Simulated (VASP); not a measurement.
VASP runs on CdTe (space group F-43m) share one base input (PBE GGA, plane waves, VASP's PBE PAW potentials (set 64)) and change the settings named in each case.

### POSCAR
```
CdTe
1
    0.0000000000     3.2919610000     3.2919610000
    3.2919610000     0.0000000000     3.2919610000
    3.2919610000     3.2919610000     0.0000000000
Cd Te
1 1
Direct
  0.0000000000   0.0000000000   0.0000000000
  0.2500000000   0.2500000000   0.2500000000
```

### INCAR
```
ENCUT = 300   # plane-wave cut-off (eV)
GGA = PE   # PBE
ISMEAR = 0
LMAXMIX = 4   # l cut-off of mixed one-centre charges
SYSTEM = CdTe
SIGMA = 0.01
NELM = 100   # most electronic steps
PREC = Accurate
ISIF = 2   # forces and stress, cell fixed
EDIFF = 1E-6   # SCF stop (eV)
LASPH = T   # aspherical one-centre terms
LREAL = F   # projection in real space or not
ALGO = Normal
LCHARG = F
LWAVE = F
```

KPOINTS:
```
Automatic
0
Gamma
  9 9 9
```

POTCAR, in this order: Cd Te (PBE.64 set). Program: vasp_std.

The input is changed, and against the base run the pressure drops by 2.17 GPa; the band gap falls by 0.10 eV. What was changed between the two runs?
A) GGA = PS
B) KPOINTS 2×2×2 Γ-centred mesh
C) GGA_COMPAT = .FALSE., LNONCOLLINEAR = .TRUE., LSORBIT = .TRUE., MAGMOM = 0.0 0.0 0.0 0.0 0.0 0.0, program vasp_ncl

A, GGA = PS

At this cut-off the stress carries a Pulay error, which pulls relaxed volumes low. Unless said otherwise, spin-orbit coupling is left out, though it shifts the bands of the heavy elements here.

The structure comes from a computed database's CdTe entry; how it stands against other phases isn't given here. The cell was not relaxed at this level.
